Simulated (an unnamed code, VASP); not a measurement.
# PtSe2: VASP beside the unnamed code, part 2 of 2

Wanted: the spread between two codes on one cell, functional and k mesh. The cell is taken from a series of runs on this material, whose earlier steps may have relaxed, scaled, displaced or heated it; both programs get it as it stands.

VASP 6.6.1 and the unnamed code.

So far: The structure; VASP: zone-centre phonons, PBE.

### Step 3. The unnamed code: zone-centre phonons, PBE

Level of this step: the unnamed code beside VASP: Kohn-Sham DFT, plane waves, PBE (unnamed code).

The unnamed code runs on its PAW soft_1 files.

The same cell, functional, mesh and smearing now go to the unnamed code, which takes its cutoff from its data sets.

Contents of input.yaml:

```yaml
crystal:
  lattice:
    - [3.6356522759, 0.0, 0.0]
    - [-1.817826138, 3.1485672303, 0.0]
    - [0.0, 0.0, 30.46]
  atoms:
    - { symbol: Pt, position: [0.3333333333, 0.6666666667, 0.3282994091] }
    - { symbol: Se, position: [0.6666666667, 0.3333333333, 0.3766691291] }
    - { symbol: Se, position: [0.6666666667, 0.3333333333, 0.279929689] }
  periodic: [true, true, false]
kpoints:
  mp_grid: { grid: [15, 15, 1] }
hamiltonian:
  xc: pbe
  pseudopotentials: { kind: paw, paw: { folder: soft_1 } }
scf:
  occupations: { method: methfessel_paxton, width: 0.2 }
output:
  eigenvalues: true
phonons:
  method: dfpt
```

Started as:

```sh
$ dft run input.yaml --threads 4 --pin off --max-ram 16384MiB --backend cpu --events-out ev --progress --plain --runs-dir out
```

Numbers of over 12 decimals in the logs are rounded to 6 here.

The log of the run:

```text
Warning: crystal.symmetry: narrowed to the stabiliser of the run's FFT grids — unitary ops 12 → 6. A phonons.method: dfpt run fills in the rows of the dynamical matrix that it does not solve by its symmetry operations, which is exact only for operations that map its FFT grids onto themselves: filled in by any other, the frequencies could depend on the order in which like atoms are typed, or, by more than the grids' own error, on where the crystal sits among the grids' points. Excluded: 6 operations. The run can therefore solve more perturbations, solve them on more k-points, or both, and cost more. [rest of the remark cut]
Engine: dft, aarch64-unknown-linux-gnu
Pseudopotentials: kind: paw
Pseudopotential: Pt, paw, valence charge 18, recommended cutoff 420 eV (normal), soft_1/Pt.paw
Pseudopotential: Se, paw, valence charge 16, recommended cutoff 420 eV (normal), soft_1/Se.paw
Functional definition: PBE
  parameter kappa = 0.804
  parameter beta = 0.066725
  exchange = pbe_x(kappa = kappa, mu = beta*pi^2/3)
  correlation = pbe_c(beta = beta)
Crystal: 3 atoms, lattice volume = 348.679 Å³
Basis set: ecut = 420 eV, 6725 PW (Γ), exchange–correlation on 50×50×432 points (8 copies of the dense FFT grid, shifted against one another)
Bands: 30, of which v1, the nominal top of the filled ones, is band 25 counted from 1 (24 counted from 0)
Symmetry: 12 space group operations
k-points: 64 of 225 (irreducible under 2 space group operations, time reversal used)
Non-local potential: Pt, projectors of the file, l = 0: 3, l = 1: 2, l = 2: 2, l = 3: 1
Non-local potential: Se, projectors of the file, l = 0: 2, l = 1: 2, l = 2: 3, l = 3: 1
PAW form: soft (Blöchl's): semilocal exchange-correlation on the pseudo side does not see the compensation charge
PAW one-centre angular grid: Pt, 590 points (default); XC on 64 Gauss nodes
PAW one-centre angular grid: Se, 590 points (default); XC on 64 Gauss nodes
Initial density: superposition of atomic densities (neutral atoms: chi_scale 0, normalization atom)
Initial wavefunctions: pseudopotential atomic-orbital guess
Functional: x = pbe(κ = 0.804, μ = 0.219515), c = pbe(β = 0.066725)
SCF iter   1: F=—  HF=-23463.254534 eV  |F-HF|=—  |Δ(HF+E_count)|=         —  Δρ=2.84e-2  dr2=3.07e0  ethr=3.10e-3  ⟨swp⟩=11.8  Hψ=11098  notcnv=0
preconditioner: auto → LDOS  [metal: Δε(μ)=0.045 eV  Ē_g=8.822 eV  σ=0.200 eV  W_gap=0.19  n_scr=18 (ndim 8)  ℏωp=9.3 eV  f_vac=0.779  D(μ)=2.50/eV (n_scr^D=10)  β→1.0]
SCF iter   2: F=—  HF=-23462.792591 eV  |F-HF|=—  |Δ(HF+E_count)|=   4.62e-1  S|Δr|=    0.00e0  Δρ=8.19e-3  dr2=2.85e-1  ethr=3.10e-3  ⟨swp⟩=3.0  Hψ=5053  notcnv=0
SCF iter   3: F=—  HF=-23462.728859 eV  |F-HF|=—  |Δ(HF+E_count)|=   6.37e-2  S|Δr|=    0.00e0  Δρ=3.70e-3  dr2=6.79e-2  ethr=5.71e-4  ⟨swp⟩=3.1  Hψ=4494  notcnv=0
SCF iter   4: F=—  HF=-23462.708197 eV  |F-HF|=—  |Δ(HF+E_count)|=   2.07e-2  S|Δr|=    0.00e0  Δρ=1.32e-3  dr2=6.43e-3  ethr=1.36e-4  ⟨swp⟩=3.9  Hψ=5291  notcnv=0
SCF iter   5: F=—  HF=-23462.706844 eV  |F-HF|=—  |Δ(HF+E_count)|=   1.35e-3  S|Δr|=    0.00e0  Δρ=2.42e-4  dr2=2.10e-4  ethr=1.29e-5  ⟨swp⟩=2.7  Hψ=3413  notcnv=0
SCF iter   6: F=—  HF=-23462.706850 eV  |F-HF|=—  |Δ(HF+E_count)|=   6.61e-6  S|Δr|=    0.00e0  Δρ=6.27e-5  dr2=1.67e-5  ethr=4.20e-7  ⟨swp⟩=3.1  Hψ=3618  notcnv=0
SCF iter   7: F=—  HF=-23462.706853 eV  |F-HF|=—  |Δ(HF+E_count)|=   2.69e-6  S|Δr|=    0.00e0  Δρ=4.64e-6  dr2=5.69e-8  ethr=3.35e-8  ⟨swp⟩=3.6  Hψ=3974  notcnv=0
SCF iter   8: F=—  HF=-23462.706953 eV  |F-HF|=—  |Δ(HF+E_count)|=   9.97e-5  S|Δr|=    0.00e0  Δρ=8.31e-7  dr2=2.95e-9  ethr=1.14e-10  ⟨swp⟩=4.0  Hψ=4848  notcnv=0
SCF iter   9: F=—  HF=-23462.706953 eV  |F-HF|=—  |Δ(HF+E_count)|=   1.24e-8  S|Δr|=    0.00e0  Δρ=2.28e-7  dr2=1.75e-10  ethr=5.91e-12  ⟨swp⟩=3.1  Hψ=4265  notcnv=0
SCF iter  10: F=—  HF=-23462.706953 eV  |F-HF|=—  |Δ(HF+E_count)|=  9.75e-10  S|Δr|=    0.00e0  Δρ=7.78e-8  dr2=2.83e-11  ethr=1.00e-12  ⟨swp⟩=3.0  Hψ=4045  notcnv=0
SCF iter  11: F=-23462.706953 eV  HF=-23462.706953 eV  |F-HF|=0.00e0  |Δ(HF+E_count)|=  5.57e-10  S|Δr|=    0.00e0  Δρ=2.19e-8  dr2=2.06e-12  ethr=1.00e-12  ⟨swp⟩=14.8  Hψ=13561  notcnv=0
SCF 1 converged in 11 iterations: F = -23462.706953 eV  dr2 = 2.06e-12
  greatest PAW one-centre occupation: 1.000 electrons in one spin orbital (limit 2), on the Pt atom at site 0 (counted from 0), in its partial waves of l = 0
DFPT response loops at Γ: preconditioner auto → none (partly filled bands, converged f_vac=0.781); β = 0.50; Broyden in place of MSR1
SCF converged after 11 iterations
Stability not checked: this state was not tested for a lower state beside it, because cold or Methfessel-Paxton smearing, or corrected tetrahedra, fill the levels in a way that the test cannot read (fill_not_monotonic; see scf.lower_state_search)
Free energy (F): -23462.706953 eV
Harris-Foulkes:  -23462.706953 eV  (|F-HF|=0.00e0)
Internal energy: -23462.707131 eV  (E = F + TS)
E sigma→0 (E₀):  -23462.706997 eV
Entropy (-TS):   0.000178 eV (0.059 meV/atom)
Fermi energy:    -4.714706 eV
Step filling:    the computed levels leave a gap of 0.0000 eV = 0.0 smearing widths at the electron count; against every level under it full and every level over it empty, smearing changes F+E_penalty+E_count by +1.022 meV and its σ→0 estimate by +0.978 meV
--- Per-component energies (eV) ---
  E_band       = -1844.369338
  E_kinetic    = 815.055182
  E_local      = -128811.266320  (includes V_loc(G=0)·N_el)
  E_nonlocal   = -502.848424
  E_hartree    = 63900.157955
  E_xc         = -400.508085
  E_vxc        = -449.415276  (∫ρ·V_xc dr)
  E_paw        = -13745.236851  (= ΣΔE_a)
  E_vpaw       = -696.210890  (= ΣTr[D̂ρ^β])
  E_aug_tail   = 0.000390  (compensation charges beyond the density's cutoff)
  E_ewald      = 55281.939022
  E_smearing   = 0.000178  (= −TS)
  E_closure    = 0.000000  (closes the sum)
  Σ components = -23462.706953   (vs F -23462.706953, Δ=0.00e0)
--- Band table (eV; the first three rows and the last of 64) ---
  k-point 0: bands = [... 21 lower, -7.2340, -6.2244, -4.1468, -4.1468, -3.9226, -3.9226, -2.0985, -0.4090, ... 1 higher]
  k-point 1: bands = [... 21 lower, -7.2844, -6.1656, -4.3402, -4.1725, -4.1035, -4.0250, -1.7904 (-1.7904°), -0.3298, ... 1 higher]
  k-point 2: bands = [... 21 lower, -7.4355, -6.0645, -4.7251, -4.6465, -4.3037, -3.9870, -1.1795 (-1.1795°), -0.1227, ... 1 higher]
  k-point 63: bands = [... 21 lower, -8.1281, -7.2270, -6.8778, -5.6041, -4.4089, -3.4877, -0.4292, 1.4510, ... 1 higher]
  ° read free of the cell's end (the report's vacuum.weakly_bound_levels)
--- Phonons (Γ-DFPT): 6 representative perturbations + reference, on 64 of 225 k-points (Σ response iterations 34) ---
  ASR residual: 3.510e-5 → 0.000e0 eV/Å²; symmetrization residual: 1.762e-4 eV/Å²
  The last average, over the group as it would stand without the narrowing to the FFT grids, took up to 6.635e-6 eV/Å² of the zone centre's force constants
  ASR residual per site (eV/Å²): 3.51e-5 2.64e-5 9.10e-6
  Γ frequencies (cm⁻¹): 0.00 0.00 0.00 102.42 102.42 106.60 106.60 130.23 192.04
  non-analytic LO–TO correction: not included (Born effective charges unavailable; polar crystals: no LO–TO splitting at Γ)
```

The job ended after 3.4 min (4 threads of Arm Neoverse V1, shared host; peak memory 2.3 GiB).

The column dr2 measures how far the density is from self-consistency, as an energy; F and HF (Harris–Foulkes) agree once it is small.

### Step 4. Differences

Known differences besides the potentials themselves: the unnamed code cuts the interaction across the vacuum, VASP repeats the sheet without a dipole correction; the data sets hold 50 valence electrons in the unnamed code (on its PAW soft_1 files) and 22 in VASP; the cutoff is 420 eV in the unnamed code and 500 eV in VASP. Total energies have different zeros and are not compared.

Compared:

```csv
quantity,unnamed code,VASP,difference
optical mode 1 to 2 (cm⁻¹),102.4,103.7,-1.26 %
optical mode 3 to 4 (cm⁻¹),106.6,107.9,-1.19 %
optical mode 5 (cm⁻¹),130.2,133.9,-2.72 %
optical mode 6 (cm⁻¹),192.0,192.7,-0.34 %
```

Modes are paired by rising frequency, not by their patterns, so a pair may set unlike modes beside each other; they are those without the splitting of longitudinal modes. Where the cell holds vacuum, a pressure given here is an average over it and none of the material.

### Step 5. Results

| Property | Result |
| --- | --- |
| r.m.s. difference of the optical zone-centre modes, each program's sorted by frequency (zone-centre phonons, PBE) | 1.8 cm⁻¹ |
| difference in optical mode 5 (zone-centre phonons, PBE) | -2.7 % |

What this shows: The r.m.s. difference of the optical zone-centre modes, each program's sorted by frequency is 1.8 cm⁻¹ (zone-centre phonons, PBE). The data sets hold unlike numbers of valence electrons (50 in the unnamed code and 22 in VASP), so part of the differences may come from the potentials. Among the rows given in per cent, the largest difference of the zone-centre phonons, PBE pair is in optical mode 5, -2.7 %. Such differences can come from data sets, numerical settings and the points named under the comparisons, not from the functional's error against experiment.

[Lines on the potential files, build, host, timing and source positions are cut from VASP's logs without a mark.]

[Logs are printed without paths, hosts, clocks, repeated set-up lines and the standing remarks that a program may print on its own settings, such as how far it seeks lower states.]

[Hosts, paths, dates, database ids (printed as entryN), source tags and the programs' standing remarks are cut or masked in the printed files.]

[VASP runs that did not converge can be left out without a line of their own.]
